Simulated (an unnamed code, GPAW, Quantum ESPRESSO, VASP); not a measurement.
## Code comparison for Ba (Cmcm, 2 atoms in the cell)

Self-consistent single point.

```yaml
crystal:
  lattice:
    - [2.15649, -3.91208, 0.00000]
    - [2.15649, 3.91208, 0.00000]
    - [0.00000, 0.00000, 7.26927]
  atoms:
    - { symbol: Ba, position: [0.64960, 0.35040, 0.75000] }
    - { symbol: Ba, position: [0.35040, 0.64960, 0.25000] }
```

Shared settings, as the unnamed code writes them: kpoints.mp_grid.grid = 4 4 2; scf.occupations.method = gaussian; scf.occupations.width = 0.272 eV. Potentials and cutoffs stand in the table.

```tsv
code	model	pressure (GPa)	largest force (eV/Å)	cutoff
unnamed code	PBEsol, PAW files made with PBE	-0.43	0.071	default
Quantum ESPRESSO	PBEsol, PseudoDojo standard norm-conserving (PBESOL) pseudopotentials	-0.43	0.071	60 Ry
VASP	PBEsol, VASP's PBE PAW potentials (set 64)	-0.37	0.072	300 eV
GPAW	PBEsol, GPAW PAW datasets PBEsol (made by gpaw-setup)	-0.38	0.071	550 eV
```

The spread over the programs that give each value: pressure within 0.06 GPa; largest force within 0.001 eV/Å.

The unnamed code's pressure is given at a fixed set of plane waves, as the other plane-wave codes print theirs. The forces in the table aren't converged with the k-mesh: on the 6 6 3 mesh the largest force is 0.047 to 0.048 eV/Å in all four programs.

On the base mesh (6 6 3) the same programs gave: Quantum ESPRESSO pressure -0.39 GPa; GPAW pressure -0.33 GPa; the unnamed code pressure -0.39 GPa; VASP pressure -0.33 GPa.

VASP's run is marked for a possible Pulay error in its stress at this cutoff; no cutoff test was made.

The starting cell comes from a database of computed structures (which also holds hypothetical and non-ambient phases and stackings), without a prior relaxation at this level. Its lattice was rescaled by a random factor within 2.5 % of one.

Left out of this page: CP2K (on another mesh); Elk, FLEUR and SIESTA (not drawn, or without a comparable value).

Keys are those of the unnamed code.
